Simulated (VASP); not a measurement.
These are PBE GGA, VASP's PBE PAW potentials (set 64) (plane waves; VASP) values and carry that method's errors.

The input files of a VASP run:

**INCAR**
```
! general
SYSTEM  = Os
PREC    = Accurate
ENCUT   = 520
LREAL   = .False.
LASPH   = .True.
ICHARG  = 11

! electronic loop
EDIFF   = 1E-7
NELM    = 100
ALGO    = Normal
LMAXMIX = 6

! smearing
ISMEAR  = 0
SIGMA   = 0.05

! functional
GGA     = PE

! output
LWAVE   = .False.
LCHARG  = .False.
LORBIT  = 11
```

File KPOINTS:
```
k-points along high-symmetry lines
10
Line-mode
Reciprocal
  0.000000   0.000000   0.000000 ! GAMMA
  0.000000   0.500000   0.000000 ! M

  0.000000   0.500000   0.000000 ! M
 -0.333333   0.666667   0.000000 ! K

 -0.333333   0.666667   0.000000 ! K
  0.000000   0.000000   0.000000 ! GAMMA

  0.000000   0.000000   0.000000 ! GAMMA
  0.000000   0.000000   0.500000 ! A

  0.000000   0.000000   0.500000 ! A
  0.000000   0.500000   0.500000 ! L

  0.000000   0.500000   0.500000 ! L
 -0.333333   0.666667   0.500000 ! H

 -0.333333   0.666667   0.500000 ! H
  0.000000   0.000000   0.500000 ! A

  0.000000   0.500000   0.500000 ! L
  0.000000   0.500000   0.000000 ! M

 -0.333333   0.666667   0.500000 ! H
 -0.333333   0.666667   0.000000 ! K
```

### POSCAR
```
Os
2.7553050
  0.5000001126  -0.8660254673   0.0000000000
  0.5000001126   0.8660254673   0.0000000000
  0.0000000000   0.0000000000   1.5756973356
Os
2
direct
  0.3333330000   0.6666670000   0.2500000000
  0.6666670000   0.3333330000   0.7500000000
```

POTCAR, in this order: Os (PBE.64 set). Program: vasp_std. Read from the step before: CHGCAR.

The resulting files:

File OSZICAR:
```
       N       E                     dE             d eps       ncg     rms          rms(c)
DAV:   1     0.109232034241E+03    0.10923E+03   -0.77317E+03  2160   0.128E+03
DAV:   2    -0.145949225677E+02   -0.12383E+03   -0.11165E+03  2292   0.402E+02
DAV:   3    -0.224606380501E+02   -0.78657E+01   -0.70946E+01  2708   0.801E+01
DAV:   4    -0.226518728023E+02   -0.19123E+00   -0.19024E+00  2284   0.131E+01
DAV:   5    -0.226543105788E+02   -0.24378E-02   -0.24367E-02  2512   0.120E+00
DAV:   6    -0.226543690464E+02   -0.58468E-04   -0.58467E-04  2596   0.158E-01
DAV:   7    -0.226543701847E+02   -0.11382E-05   -0.11384E-05  2556   0.175E-02
DAV:   8    -0.226543702316E+02   -0.46947E-07   -0.47559E-07  2124   0.284E-03
   1 F= -.22654370E+02 E0= -.22653778E+02  d E =-.118375E-02
```

File OUTCAR:
```
 val. band max:        9.2458726138   @ k =   0.0000   0.2778   0.0000

 cond. band min:       9.2892665900   @ k =  -0.3333   0.6667   0.2778



 k-point     1 :       0.0000    0.0000    0.0000
  band No.  band energies     occupation
      1      -1.5953      2.00000
      2       1.5636      2.00000
      3       6.1921      2.00000
      4       6.1921      2.00000
      5       6.4720      2.00000
      6       7.0128      2.00000
      7       7.0128      2.00000
      8       7.6193      2.00000
      9       7.6193      2.00000
     10       9.2226      1.55258
     11      10.7965      0.00000
     12      10.7965      0.00000

 k-point     2 :       0.0000    0.0556    0.0000
  band No.  band energies     occupation
      1      -1.4729      2.00000
      2       1.6724      2.00000
      3       5.9193      2.00000
      4       6.2992      2.00000
      5       6.7116      2.00000
      6       6.9400      2.00000
      7       7.1125      2.00000
      8       7.4760      2.00000
      9       7.5321      2.00000
     10       8.6199      2.00000
     11      10.8574      0.00000
     12      11.5779      0.00000

 k-point     3 :       0.0000    0.1111    0.0000
  band No.  band energies     occupation
      1      -1.1155      2.00000
      2       1.9772      2.00000
      3       5.5082      2.00000
      4       6.6159      2.00000
      5       6.7166      2.00000
      6       6.8994      2.00000
      7       7.0948      2.00000
      8       7.3008      2.00000
      9       7.4067      2.00000
     10       7.9808      2.00000
     11      11.0121      0.00000
     12      12.9065      0.00000

 k-point     4 :       0.0000    0.1667    0.0000
  band No.  band energies     occupation
      1      -0.5545      2.00000
      2       2.3988      2.00000
      3       5.1154      2.00000
      4       6.0024      2.00000
      5       6.4578      2.00000
      6       6.9884      2.00000
      7       7.1295      2.00000
...
```

The density is held fixed in this step, so its total energy and stress have no physical meaning. Unless said otherwise, spin-orbit coupling is left out, though it shifts the bands of the heavy elements here.

Os is a metal: the "val. band max" and "cond. band min" lines only give the levels on either side of the Fermi level among the k-points of this path, and are no band gap. The occupations too rest on a Fermi level found from the path's k-points alone, not from a full mesh. The crystal is Os in the hcp structure. It was relaxed first.
